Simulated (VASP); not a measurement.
A convergence study with VASP on Te (atoms displaced from the space group 152 structure): a few settings are varied, all else stays as given below, so the limit is that of these other settings. The cell's lengths are 1 % over those of the tabulated start and one atom is moved, so it is off equilibrium.

```yaml
crystal:
  lattice:
    - [2.25230, -3.90110, 0.00000]
    - [2.25230, 3.90110, 0.00000]
    - [0.00000, 0.00000, 5.98930]
  atoms:
    - { symbol: Te, position: [0.00000, 0.26300, 0.66667] }
    - { symbol: Te, position: [0.73700, 0.73700, 0.00000] }
    - { symbol: Te, position: [0.27645, 0.01345, 0.33333] }
```

Level of theory: PBE GGA, VASP's PBE PAW potentials (set 64) (plane waves; VASP). The last row used: ADDGRID = .TRUE., 500 eV cut-off, 6×6×4 Γ-centred mesh, Gaussian smearing of 0.050 eV, potentials Te.

```
setting                                         E (eV/atom)  pressure (GPa)  largest force (eV/Å)  plane waves
----------------------------------------------  -----------  --------------  --------------------  -----------
ADDGRID = unset, ENCUT = 200, PREC = Low                  …            0.19                     …          688
ADDGRID = unset, ENCUT = 200, PREC = Normal         -3.1382            0.19                 0.172          688
ADDGRID = .TRUE., ENCUT = 200, PREC = Normal        -3.1382            0.19                 0.173          688
ADDGRID = unset, ENCUT = 200, PREC = Accurate       -3.1381            0.19                 0.173          688
ADDGRID = .TRUE., ENCUT = 200, PREC = Accurate      -3.1381            0.19                 0.173          688
ADDGRID = unset, ENCUT = 300, PREC = Low            -3.1405            0.28                 0.166         1257
ADDGRID = unset, ENCUT = 300, PREC = Normal         -3.1404            0.27                 0.164         1257
ADDGRID = .TRUE., ENCUT = 300, PREC = Normal        -3.1403            0.27                 0.164         1257
ADDGRID = unset, ENCUT = 300, PREC = Accurate       -3.1403            0.27                 0.164         1257
ADDGRID = .TRUE., ENCUT = 300, PREC = Accurate      -3.1403            0.27                 0.164         1257
ADDGRID = unset, ENCUT = 400, PREC = Low            -3.1405            0.28                 0.167         1940
ADDGRID = unset, ENCUT = 400, PREC = Normal         -3.1403            0.27                 0.164         1940
ADDGRID = .TRUE., ENCUT = 400, PREC = Normal        -3.1403            0.27                 0.164         1940
ADDGRID = unset, ENCUT = 400, PREC = Accurate       -3.1403            0.27                 0.164         1940
ADDGRID = .TRUE., ENCUT = 400, PREC = Accurate      -3.1403            0.27                 0.164         1940
ADDGRID = unset, ENCUT = 500, PREC = Low            -3.1404            0.28                 0.164         2690
ADDGRID = unset, ENCUT = 500, PREC = Normal         -3.1404            0.28                 0.164         2690
ADDGRID = .TRUE., ENCUT = 500, PREC = Normal        -3.1404            0.28                 0.164         2690
ADDGRID = unset, ENCUT = 500, PREC = Accurate       -3.1404            0.28                 0.164         2690
ADDGRID = .TRUE., ENCUT = 500, PREC = Accurate      -3.1404            0.28                 0.164         2690
```

### Question
Complete the blanks.

### Answer

- ADDGRID = unset, ENCUT = 200, PREC = Low, E (eV/atom): -3.1383
- ADDGRID = unset, ENCUT = 200, PREC = Low, largest force (eV/Å): 0.175

Left out are rungs that failed or repeat a setting and relaxations that didn't move; long series are thinned to 24 rows.

The compound is Te in the trig structure. The cell was not relaxed at this level, it is distorted from the ideal structure.
